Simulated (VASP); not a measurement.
Input:

```yaml
crystal:
  lattice:
    - [0.00000, 3.08132, 3.08132]
    - [3.08132, 0.00000, 3.08132]
    - [3.08132, 3.08132, 0.00000]
  atoms:
    - { symbol: In, position: [0.00000, 0.00000, 0.00000] }
    - { symbol: Te, position: [0.50000, 0.50000, 0.50000] }
```

Calculation: PBEsol GGA, VASP's PBE PAW potentials (set 64) (plane waves; VASP). Run with 530 eV cut-off, 9×9×9 Γ-centred mesh, first-order Methfessel-Paxton smearing of 0.10 eV, potentials In_d Te.

Finite-difference elastic constants of metals are sensitive to mesh and smearing; shear constants can be off by tens of GPa.

Give the elastic stiffness tensor with the ions relaxed (GPa, in the frame of the cell).

|  | xx | yy | zz | yz | xz | xy |
|---|---|---|---|---|---|---|
| xx | 65.5 | 42.0 | 42.0 | 0.0 | 0.0 | 0.0 |
| yy | 42.0 | 65.5 | 42.0 | 0.0 | 0.0 | 0.0 |
| zz | 42.0 | 42.0 | 65.5 | 0.0 | 0.0 | 0.0 |
| yz | 0.0 | 0.0 | 0.0 | 3.3 | 0.0 | 0.0 |
| xz | 0.0 | 0.0 | 0.0 | 0.0 | 3.3 | 0.0 |
| xy | 0.0 | 0.0 | 0.0 | 0.0 | 0.0 | 3.3 |

Estimate the Hill bulk modulus, Hill shear modulus, Young's modulus, Poisson's ratio.

* **Hill bulk modulus**: 49.9 GPa
* **Hill shear modulus**: 5.7 GPa
* **Young's modulus**: 16.4 GPa
* **Poisson's ratio**: 0.445

The structure comes from a computed database's InTe entry (Fm-3m); how it stands against other phases isn't given here. It was relaxed first. The electron count is odd and the run is not spin-polarised, which forces a metal.
